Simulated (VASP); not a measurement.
Computed with PBE GGA, VASP's PBE PAW potentials (set 64) (plane waves; VASP).

The input files of a VASP run:

KPOINTS:
```
Regular mesh
0
Gamma
  8 8 8
0 0 0
```

**INCAR**
```
! general
SYSTEM =Mg2Sn
PREC   =Accurate
ENCUT  =520
LREAL  =.False.
LASPH  =.True.

! electronic loop
EDIFF  =1E-6
NELM   =100
ALGO   =Normal
LMAXMIX=4

! smearing
ISMEAR =1
SIGMA  =0.1

! functional
GGA    =PE

! ions
IBRION =2
NSW    =60
ISIF   =3
EDIFFG =-0.01

! output
LWAVE  =.False.
LCHARG =.False.
```

**POSCAR**
```
Mg2Sn
1.0
  0.0000000000   3.4035874655   3.4035874655
  3.4035874655   0.0000000000   3.4035874655
  3.4035874655   3.4035874655   0.0000000000
Mg Sn
2 1
Direct
  0.2500000000   0.2500000000   0.2500000000
  0.7500000000   0.7500000000   0.7500000000
  0.0000000000   0.0000000000   0.0000000000
```

POTCAR, in this order: Mg Sn_d (PBE.64 set). Program: vasp_std.

Unless said otherwise, spin-orbit coupling is left out, though it shifts the bands of the heavy elements here.

**Question.** What does the run give for the energy per atom (σ→0), band gap (on the k-mesh)?

**Answer.** 
The energy per atom (σ→0) is -2.476 eV/atom and the band gap (on the k-mesh) comes out as none (metal, semimetal or under 0.01 eV).

File OSZICAR:
```
...
DAV:   6    -0.748900851186E+01    0.23680E+00   -0.27372E-01   894   0.232E+00    0.179E+00
DAV:   7    -0.742696728986E+01    0.62041E-01   -0.21738E-01   914   0.312E+00    0.473E-01
DAV:   8    -0.742838508954E+01   -0.14178E-02   -0.15142E-02   884   0.168E+00    0.165E-01
DAV:   9    -0.742860624294E+01   -0.22115E-03   -0.12013E-03   934   0.481E-01    0.328E-02
DAV:  10    -0.742861179397E+01   -0.55510E-05   -0.10161E-04   871   0.714E-02    0.138E-02
DAV:  11    -0.742862687104E+01   -0.15077E-04   -0.42598E-05   822   0.601E-02    0.856E-03
DAV:  12    -0.742862692347E+01   -0.52434E-07   -0.76367E-07   716   0.117E-02
   1 F= -.74286269E+01 E0= -.74288189E+01  d E =-.742863E+01
```

The compound is Mg2Sn in the antifluorite structure. It was relaxed first. The start is the result of an earlier pass.
